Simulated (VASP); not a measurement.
# SiCH₅F: training a force field on the fly

SiCH₅F, molecule in box, 8 atoms in the cell. PBE, machine-learned force field trained on the fly; PAW potentials C, Si, F, H (PBE set).

## Input

INCAR.step1:
```
  PREC = Normal
  ENCUT = 400
  EDIFF = 1E-5
  LREAL = F
  ALGO = Fast
  NELMIN = 4
  NELM = 100
  ISYM = 0
  ISMEAR = 0
  SIGMA = 0.05
  LWAVE = F
  LCHARG = F
  IBRION = 0
  ISIF = 2
  TEBEG = 300
  POTIM = 0.7
  RANDOM_SEED = 528423 0 0
  MDALGO = 1
  ANDERSEN_PROB = 0.1
  NSW = 160
  ML_LMLFF = T
  ML_MODE = train
  ML_CTIFOR = 1E-6
  ML_WTSIF = 1E-10
  ML_NMDINT = 1
  ML_ICRITERIA = 0
```

INCAR.step2:
```
  PREC = Normal
  ENCUT = 400
  EDIFF = 1E-5
  LREAL = F
  ALGO = Fast
  NELMIN = 4
  NELM = 100
  ISYM = 0
  ISMEAR = 0
  SIGMA = 0.05
  LWAVE = F
  LCHARG = F
  IBRION = 0
  ISIF = 2
  TEBEG = 180
  POTIM = 0.7
  RANDOM_SEED = 101451 0 0
  MDALGO = 3
  LANGEVIN_GAMMA = 10 10 10 10
  NSW = 2000
  TEEND = 375
  ML_LMLFF = T
  ML_MODE = train
  ML_CTIFOR = 0.02
  ML_WTSIF = 1E-10
  ML_NMDINT = 2
```

INCAR.step3:
```
  PREC = Normal
  ENCUT = 400
  EDIFF = 1E-5
  LREAL = F
  ALGO = Fast
  NELMIN = 4
  NELM = 100
  ISYM = 0
  ISMEAR = 0
  SIGMA = 0.05
  LWAVE = F
  LCHARG = F
  ML_LMLFF = T
  ML_MODE = refit
```

INCAR.step4:
```
  PREC = Normal
  ENCUT = 400
  ISYM = 0
  ISMEAR = 0
  SIGMA = 0.05
  LWAVE = F
  LCHARG = F
  ML_LMLFF = T
  ML_MODE = run
  NWRITE = 2
  IBRION = -1
  NSW = 0
```

INCAR.step5:
```
  PREC = Normal
  ENCUT = 400
  EDIFF = 1E-5
  LREAL = F
  ALGO = Fast
  NELMIN = 4
  NELM = 100
  ISYM = 0
  ISMEAR = 0
  SIGMA = 0.05
  LWAVE = F
  LCHARG = F
```

INCAR.step6:
```
  PREC = Normal
  ENCUT = 400
  ISYM = 0
  ISMEAR = 0
  SIGMA = 0.05
  LWAVE = F
  LCHARG = F
  ML_LMLFF = T
  ML_MODE = run
  NWRITE = 0
  IBRION = 2
  NSW = 300
  EDIFFG = -2E-4
  ISIF = 2
```

KPOINTS:
```
k-points
0
Gamma
  1 1 1
```

POSCAR.step1:
```
SiH5CF
1.0
    9.5000000000      0.0000000000      0.0000000000
    0.0000000000     10.0000000000      0.0000000000
    0.0000000000      0.0000000000      9.5000000000
C Si F H
1 1 1 5
Direct
    0.4240736800      0.5850750000      0.4359158000
    0.5261578900      0.4508450000      0.5235157900
    0.6838526400      0.4500850000      0.4630947300
    0.4197579000      0.5692950000      0.3222210500
    0.3161473600      0.5863650000      0.4759684300
    0.4708315900      0.6830750000      0.4557684200
    0.5356631600      0.4729650000      0.6777789500
    0.4648842100      0.3169250000      0.4951789500
```

Commands (each step's output is kept before the next begins):
```
cat potpaw_PBE.64/C/POTCAR potpaw_PBE.64/Si/POTCAR potpaw_PBE.64/F/POTCAR potpaw_PBE.64/H/POTCAR > POTCAR
cp INCAR.step1 INCAR
cp POSCAR.step1 POSCAR
mpirun -np 4 vasp_gam > vasp.out
cp ML_ABN ../ML_AB
cp CONTCAR POSCAR
cp ../ML_AB ML_AB
cp INCAR.step2 INCAR
mpirun -np 4 vasp_gam > vasp.out
cp ML_ABN ../ML_AB
cp CONTCAR POSCAR
cp ../ML_AB ML_AB
cp INCAR.step3 INCAR
mpirun -np 4 vasp_gam > vasp.out
cp ML_FFN ../ML_FF
cp ../ML_FF ML_FF
rm ML_AB
cp INCAR.step4 INCAR
mpirun -np 4 vasp_gam > vasp.out
cp INCAR.step5 INCAR
mpirun -np 4 vasp_gam > vasp.out
cp INCAR.step6 INCAR
mpirun -np 4 vasp_gam > vasp.out
cp CONTCAR ../POSCAR.min
cp CONTCAR POSCAR
cp INCAR.step5 INCAR
mpirun -np 4 vasp_gam > vasp.out
cp INCAR.step4 INCAR
mpirun -np 4 vasp_gam > vasp.out
```

## Result

- Force error of the fit (eV/Å): 0.025
- Energy error of the fit (eV/atom): 0.0007

The training runs are MD at 180 to 375 K, 1.5 ps in all.

Between the relaxed minimum and a frame of the training run, the force field gives 0.202 eV and DFT 0.143 eV.

So the force field is off by 0.06 eV there.

ML_LOGFILE.step1:
```
# STATUS This line describes the overall status of each step.
# STATUS
# STATUS nstep ..... MD time step or input structure counter
# STATUS state ..... One-word description of step action
# STATUS             - "accurate"  (1) : Errors are low, force field is used
# STATUS             - "threshold" (2) : Errors exceeded threshold, structure is sampled from ab initio
# STATUS             - "learning"  (3) : Stored configurations are used for training force field
# STATUS             - "critical"  (4) : Errors are high, ab initio sampling and learning is enforced
# STATUS             - "predict"   (5) : Force field is used in prediction mode only, no error checking
# STATUS             - "predfast"  (6) : Prediction mode only, no error checking, no error estimates
# STATUS             - "interval"  (7) : Errors exceeded threshold, but too close to last sampling (ML_NMDINT)
# STATUS is ........ Integer representation of above one-word description (integer in parenthesis)
# STATUS doabin .... Perform ab initio calculation (T/F)
# STATUS iff ....... Force field available (T/F, False after startup hints to possible convergence problems)
[... 34 lines left out ...]
BEEF                  157   4.61875675E-06   5.63434875E-03   2.54037377E-03   1.00000000E-06   4.38170850E-02   2.67864996E-02
BEEF                  158   5.10583420E-06   6.13956078E-03   2.75547350E-03   1.00000000E-06   4.38105081E-02   2.69971770E-02
BEEF                  159   5.62149048E-06   6.77499212E-03   3.10105942E-03   1.00000000E-06   4.39269749E-02   2.72503892E-02
BEEF                  160   5.92830454E-06   7.23584753E-03   3.34910001E-03   1.00000000E-06   4.51806328E-02   2.79117265E-02
ERR                   157   9.10986660E-05   9.67377881E-03   1.92281135E+00
ERR                   158   9.23584278E-05   9.64127703E-03   1.91195590E+00
ERR                   159   9.20385329E-05   9.64011256E-03   1.91179362E+00
ERR                   160   9.16018177E-05   9.65342738E-03   1.91315731E+00
```

ML_LOGFILE.step2:
```
# STATUS This line describes the overall status of each step.
# STATUS
# STATUS nstep ..... MD time step or input structure counter
# STATUS state ..... One-word description of step action
# STATUS             - "accurate"  (1) : Errors are low, force field is used
# STATUS             - "threshold" (2) : Errors exceeded threshold, structure is sampled from ab initio
# STATUS             - "learning"  (3) : Stored configurations are used for training force field
# STATUS             - "critical"  (4) : Errors are high, ab initio sampling and learning is enforced
# STATUS             - "predict"   (5) : Force field is used in prediction mode only, no error checking
# STATUS             - "predfast"  (6) : Prediction mode only, no error checking, no error estimates
# STATUS             - "interval"  (7) : Errors exceeded threshold, but too close to last sampling (ML_NMDINT)
# STATUS is ........ Integer representation of above one-word description (integer in parenthesis)
# STATUS doabin .... Perform ab initio calculation (T/F)
# STATUS iff ....... Force field available (T/F, False after startup hints to possible convergence problems)
[... 34 lines left out ...]
BEEF                 1997   6.81808280E-06   5.20289593E-03   2.44432691E-03   5.99638066E-03   2.79697358E-02   1.80848006E-02
BEEF                 1998   7.06474838E-06   5.03231056E-03   2.45015929E-03   5.99638066E-03   2.81529989E-02   1.82788440E-02
BEEF                 1999   7.41420638E-06   5.32991540E-03   2.53366700E-03   5.99638066E-03   2.84375940E-02   1.85907731E-02
BEEF                 2000   7.61398817E-06   5.74455336E-03   2.66611728E-03   5.97620207E-03   2.86528963E-02   1.88632677E-02
ERR                  1936   1.01111093E-04   1.06672230E-02   1.93788831E+00
ERR                  1974   1.01132904E-04   1.05670108E-02   1.93232386E+00
ERR                  1984   1.02400033E-04   1.05963958E-02   1.92780125E+00
ERR                  2000   1.00709634E-04   1.06078826E-02   1.93409181E+00
```

ML_LOGFILE.step3:
```
# STATUS This line describes the overall status of each step.
# STATUS
# STATUS nstep ..... MD time step or input structure counter
# STATUS state ..... One-word description of step action
# STATUS             - "accurate"  (1) : Errors are low, force field is used
# STATUS             - "threshold" (2) : Errors exceeded threshold, structure is sampled from ab initio
# STATUS             - "learning"  (3) : Stored configurations are used for training force field
# STATUS             - "critical"  (4) : Errors are high, ab initio sampling and learning is enforced
# STATUS             - "predict"   (5) : Force field is used in prediction mode only, no error checking
# STATUS             - "predfast"  (6) : Prediction mode only, no error checking, no error estimates
# STATUS             - "interval"  (7) : Errors exceeded threshold, but too close to last sampling (ML_NMDINT)
# STATUS is ........ Integer representation of above one-word description (integer in parenthesis)
# STATUS doabin .... Perform ab initio calculation (T/F)
# STATUS iff ....... Force field available (T/F, False after startup hints to possible convergence problems)
[... 20 lines left out ...]
# BEEF bee_ave_stress ... Bayesian error estimate of stresses (average) (kB)
# BEEF              nstep       bee_energy    bee_max_force    bee_ave_force        threshold   bee_max_stress   bee_ave_stress
# BEEF                  2                3                4                5                6                7                8
# SPRSC This line shows the results of sparsification regarding the number
# SPRSC of reference structures and local reference configurations.
# SPRSC
STATUS                  0  learning  3      T      F         0         0
STATUS                  1  accurate  1      F      T         1         1
SPRSC                   0       304       304 C         94        94 Si       126       126 F        102       102 H        476       476
ERR                     0   7.08814748E-04   2.47634358E-02   1.79192529E-01
```

Limits: the nuclei move classically; the refit leaves out ML_WTSIF, which the training sets, so it also fits the stress of the vacuum and its force errors grow; set it there too.

VASP 6.6.1 took 506 s on 4 cores (AMD EPYC 9R45 (Zen 5)), a shared host.
